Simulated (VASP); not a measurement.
All values below come from LDA (Ceperley-Alder, Perdew-Zunger) with spin-orbit coupling, VASP's LDA PAW potentials (set 64) (plane waves; VASP 6.6.1).

The input files of a VASP run:

### KPOINTS
```
Automatic mesh
0
Gamma
3 3 3
0 0 0
```

POSCAR:
```
K2SnHgTe4
1
   -4.3935300000     4.3935300000     3.7358400000
    4.3935300000    -4.3935300000     3.7358400000
    4.3935300000     4.3935300000    -3.7358400000
K Sn Hg Te
2 1 1 4
Direct
  0.5000000000   0.0000000000   0.5000000000
  0.0000000000   0.5000000000   0.5000000000
  0.0000000000   0.0000000000   0.0000000000
  0.5000000000   0.5000000000   0.0000000000
  0.5868100000   0.9375500000   0.0000000000
  0.0624500000   0.0624500000   0.6492600000
  0.9375500000   0.5868100000   0.0000000000
  0.4131900000   0.4131900000   0.3507400000
```

**INCAR**
```
# general
SYSTEM       =K2SnHgTe4
PREC         =Accurate
ENCUT        =300
LREAL        =.False.
LASPH        =.True.

# electronic loop
EDIFF        =1E-6
NELM         =100
ALGO         =Normal
LMAXMIX      =6

# smearing
ISMEAR       =0
SIGMA        =0.01

# functional
GGA_COMPAT   =.False.

# spin
MAGMOM       =0.0 0.0 0.0 0.0 0.0 0.0 0.0 0.0 0.0 0.0 0.0 0.0 0.0 0.0 0.0 0.0 0.0 0.0 0.0 0.0 0.0 0.0 0.0 0.0
LSORBIT      =.True.
LNONCOLLINEAR=.True.

# ions
ISIF         =2

# output
LWAVE        =.False.
LCHARG       =.False.
LORBIT       =11
```

POTCAR, in this order: K_sv Sn_d Hg Te (LDA.64 set). Program: vasp_ncl.

At this cut-off the stress carries a Pulay error, which pulls relaxed volumes low.

Task: Estimate the energy per atom (σ→0), pressure, largest force.

Result: 
| Item | Value |
|---|---|
| energy per atom (σ→0) | -3.497 eV/atom |
| pressure | -2.91 GPa |
| largest force | 0.01059 Ry/bohr |

File OSZICAR:
```
...
DAV:   8    -0.279770225612E+02    0.16423E-01   -0.53204E-02  1464   0.120E+00    0.139E+00
DAV:   9    -0.279753153616E+02    0.17072E-02   -0.77739E-03  1512   0.460E-01    0.561E-01
DAV:  10    -0.279752319819E+02    0.83380E-04   -0.15678E-03  1296   0.212E-01    0.220E-01
DAV:  11    -0.279752509825E+02   -0.19001E-04   -0.14162E-04  1872   0.536E-02    0.574E-02
DAV:  12    -0.279752592327E+02   -0.82502E-05   -0.48537E-05  1264   0.448E-02    0.207E-02
DAV:  13    -0.279752618906E+02   -0.26579E-05   -0.11990E-05  1208   0.174E-02    0.140E-02
DAV:  14    -0.279752621104E+02   -0.21981E-06   -0.18646E-06  1072   0.606E-03
   1 F= -.27975262E+02 E0= -.27975262E+02  d E =-.643836E-17  mag=    -0.0000     0.0000     0.0000
```

The structure comes from a computed database's K2SnHgTe4 entry; how it stands against other phases isn't given here. The cell was not relaxed at this level. The run is one of a series of settings (GGA_COMPAT = .FALSE., LNONCOLLINEAR = .TRUE., LSORBIT = .TRUE., MAGMOM = 0.0 0.0 0.0 0.0 0.0 0.0 0.0 0.0 0.0 0.0 0.0 0.0 0.0 0.0 0.0 0.0 0.0 0.0 0.0 0.0 0.0 0.0 0.0 0.0, program vasp_ncl against the base run), some of them coarse on purpose.
